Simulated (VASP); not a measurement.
VASP runs on GeSb$_{2}$Te$_{4}$ (space group R-3m) share one base input (PBE GGA, plane waves, VASP's PBE PAW potentials (set 64)) and change the settings named in each case.

INCAR:
```
ALGO  =  Normal
EDIFF  =  1E-6
ENCUT  =  300
GGA  =  PE
ISIF  =  2
ISMEAR  =  -1
LASPH  =  .TRUE.
LCHARG  =  .FALSE.
LMAXMIX  =  4
LREAL  =  .FALSE.
LWAVE  =  .FALSE.
NELM  =  100
PREC  =  Accurate
SIGMA  =  0.1
SYSTEM  =  Ge(SbTe2)2
```

File POSCAR:
```
Ge(SbTe2)2
1
    2.1147180000     1.2209330000    13.7679500000
   -2.1147180000     1.2209330000    13.7679500000
    0.0000000000    -2.4418660000    13.7679500000
Ge Sb Te
1 2 4
Direct
  0.0000000000   0.0000000000   0.0000000000
  0.4273000000   0.4273000000   0.4273000000
  0.5727000000   0.5727000000   0.5727000000
  0.1327000000   0.1327000000   0.1327000000
  0.8673000000   0.8673000000   0.8673000000
  0.2898000000   0.2898000000   0.2898000000
  0.7102000000   0.7102000000   0.7102000000
```

File KPOINTS:
```
Automatic mesh
0
Gamma
5 5 5
0 0 0
```

POTCAR, in this order: Ge_d Sb Te (PBE.64 set). Program: vasp_std.

```json
[
 {"change": "base run", "E(σ→0) (eV/atom)": "-3.7119", "pressure (GPa)": "2.34", "largest force (eV/Å)": "0.992", "−TS (eV)": "-0.0169"},
 {"change": "KPOINTS 2×2×2 Γ-centred mesh", "E(σ→0) (eV/atom)": "-3.4526", "pressure (GPa)": "5.25", "largest force (eV/Å)": "0.378", "−TS (eV)": "-0.0837"},
 {"change": "KPOINTS 2×2×2 Γ-centred mesh shifted by (0.5, 0.5, 0.5)", "E(σ→0) (eV/atom)": "-3.4683", "pressure (GPa)": "5.13", "largest force (eV/Å)": "0.404", "−TS (eV)": "-0.0553"},
 {"change": "KPOINTS 3×3×3 Γ-centred mesh", "E(σ→0) (eV/atom)": "-3.7060", "pressure (GPa)": "2.44", "largest force (eV/Å)": "0.711", "−TS (eV)": "-0.0298"},
 {"change": "KPOINTS 3×3×3 Γ-centred mesh shifted by (0.5, 0.5, 0.5)", "E(σ→0) (eV/atom)": "-3.7044", "pressure (GPa)": "2.47", "largest force (eV/Å)": "0.703", "−TS (eV)": "-0.0338"},
 {"change": "KPOINTS 4×4×4 Γ-centred mesh", "E(σ→0) (eV/atom)": "-3.7155", "pressure (GPa)": "2.31", "largest force (eV/Å)": "0.897", "−TS (eV)": "-0.0227"},
 {"change": "KPOINTS 4×4×4 Γ-centred mesh shifted by (0.5, 0.5, 0.5)", "E(σ→0) (eV/atom)": "-3.7156", "pressure (GPa)": "___", "largest force (eV/Å)": "___", "−TS (eV)": "___"},
 {"change": "KPOINTS 5×5×5 Γ-centred mesh shifted by (0.5, 0.5, 0.5)", "E(σ→0) (eV/atom)": "-3.7119", "pressure (GPa)": "2.34", "largest force (eV/Å)": "0.992", "−TS (eV)": "___"},
 {"change": "KPOINTS 5×5×5 Γ-centred mesh shifted by (0, 0, 0.5)", "E(σ→0) (eV/atom)": "-3.7058", "pressure (GPa)": "2.48", "largest force (eV/Å)": "1.035", "−TS (eV)": "-0.0112"},
 {"change": "ENCUT = 120", "E(σ→0) (eV/atom)": "15.1989", "pressure (GPa)": "-478.61", "largest force (eV/Å)": "2.326", "−TS (eV)": "-0.0298"},
 {"change": "ENCUT = 150", "E(σ→0) (eV/atom)": "-0.1324", "pressure (GPa)": "-115.36", "largest force (eV/Å)": "1.041", "−TS (eV)": "-0.0175"},
 {"change": "ENCUT = 180", "E(σ→0) (eV/atom)": "-2.9907", "pressure (GPa)": "-31.18", "largest force (eV/Å)": "1.015", "−TS (eV)": "-0.0167"},
 {"change": "ENCUT = 210", "E(σ→0) (eV/atom)": "-3.5724", "pressure (GPa)": "-7.93", "largest force (eV/Å)": "0.999", "−TS (eV)": "-0.0167"}
]
```

Some entries are withheld; supply them.

- KPOINTS 5×5×5 Γ-centred mesh shifted by (0.5, 0.5, 0.5), −TS (eV): -0.0171
- KPOINTS 4×4×4 Γ-centred mesh shifted by (0.5, 0.5, 0.5), pressure (GPa): 2.30
- KPOINTS 4×4×4 Γ-centred mesh shifted by (0.5, 0.5, 0.5), largest force (eV/Å): 0.898
- KPOINTS 4×4×4 Γ-centred mesh shifted by (0.5, 0.5, 0.5), −TS (eV): -0.0226

Energies of different potentials or functionals have different zeros.  Unless said otherwise, spin-orbit coupling is left out, though it shifts the bands of the heavy elements here.

Left out are runs that ran out of time, are held back, or changed the cell or the kind of run, fixed moments of cells without a moment, rows past the twelfth, gaps on odd meshes, pressures of charged cells and columns that move by less than the noise.

The structure was generated: GeSb2Te4 was put into an ordered model structure, which need not be its known phase. The cell was not relaxed at this level, forces remain on its atoms, its lattice was scaled by up to 2.5 %.
